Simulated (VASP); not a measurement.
Consider the following.

```xyz
2
Lattice="0.0000 3.0287 3.0287 3.0287 0.0000 3.0287 3.0287 3.0287 0.0000" Properties=species:S:1:pos:R:3 pbc="T T T"
Sn     0.0000     0.0000     0.0000
Se     3.0287     3.0287     3.0287
```

These are PBE GGA, VASP's PBE PAW potentials (set 64) (plane waves; VASP) values and carry that method's errors. Settings: 400 eV cut-off, 7×7×7 Γ-centred mesh, Gaussian smearing of 0.050 eV, potentials Sn_d Se.

Q: What does the run give for the energy per atom (σ→0)?

A: 
```json
{
  "energy per atom (σ→0)": "-396.7 kJ/mol of atoms"
}
```

The structure comes from a computed database's SnSe entry (Fm-3m); how it stands against other phases isn't given here. It was relaxed first.
